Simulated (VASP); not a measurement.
VASP ran on this input.

INCAR:
```
SYSTEM  =  ZnCu2GeS4
PREC  =  Accurate; ENCUT  =  300; LREAL  =  .False.
LASPH  =  .True.
EDIFF  =  1E-6; NELM  =  100; ALGO  =  Normal
LMAXMIX  =  4
ISMEAR  =  0; SIGMA  =  0.1
GGA  =  PE
ISIF  =  2
LWAVE  =  .False.; LCHARG  =  .False.
```

File KPOINTS:
```
Automatic mesh
0
Gamma
4 4 4
0 0 0
```

POSCAR:
```
ZnCu2GeS4
1.0
 -2.6863960000   2.6863960000   5.3812090000
  2.6863960000  -2.6863960000   5.3812090000
  2.6863960000   2.6863960000  -5.3812090000
Cu Zn Ge S
2 1 1 4
Cart
 -0.0471758002   0.0487822650   0.0498461390
  0.0137865843   2.6605367521   2.6567136457
  2.6922039882  -0.0028690709   2.7117849386
 -0.0137033060   0.0261950474   5.3207080672
  1.3971193405   1.4008641765   3.9946866891
  1.3552276813   1.2543911210  -1.3724127809
  1.3546662245  -1.3647455823   6.7228789339
  1.3070659738   4.0360359776   1.4406142238
```

POTCAR, in this order: Cu Zn Ge_d S (PBE.64 set). Program: vasp_std.

### Question
Write an equivalent input for the unnamed code.

### Answer
One equivalent input (not run):
Unnamed-code input:
```yaml
crystal:
  lattice:
    - [-2.6863960, 2.6863960, 5.3812090]
    - [2.6863960, -2.6863960, 5.3812090]
    - [2.6863960, 2.6863960, -5.3812090]
  atoms:
    - { symbol: Cu, position: [0.0137110, -0.0041490, 0.0002990] }
    - { symbol: Cu, position: [0.7420380, 0.2494170, 0.4977530] }
    - { symbol: Zn, position: [0.2514340, 0.7530490, 0.5005470] }
    - { symbol: Ge, position: [0.4992540, 0.4918280, 0.0023250] }
    - { symbol: S, position: [0.6319030, 0.6312060, 0.5207690] }
    - { symbol: S, position: [0.1059520, 0.1247200, 0.4857100] }
    - { symbol: S, position: [0.3706520, 0.8767970, -0.0018760] }
    - { symbol: S, position: [0.8850550, 0.3771310, 0.9944740] }
kpoints:
  mp_grid: { grid: [4, 4, 4] }
hamiltonian:
  xc: pbe
  pseudopotentials: { kind: paw }
scf:
  occupations: { method: gaussian, width: 0.1 }
  max_iter: 100
output: { forces: true, stress: true, eigenvalues: true }
```
Limits of the translation: each code has its own PAW files, so the cut-off isn't converted (ENCUT is set for VASP's; basis.ecutwfc is left out, and the unnamed code then takes the one that its files recommend); the unnamed code stops its SCF on the density residual and VASP on the energy change (EDIFF).

The structure was generated: ZnCu2GeS4 was put into an ordered model structure, which need not be its known phase. The cell was not relaxed at this level, atoms are displaced from their ideal sites.
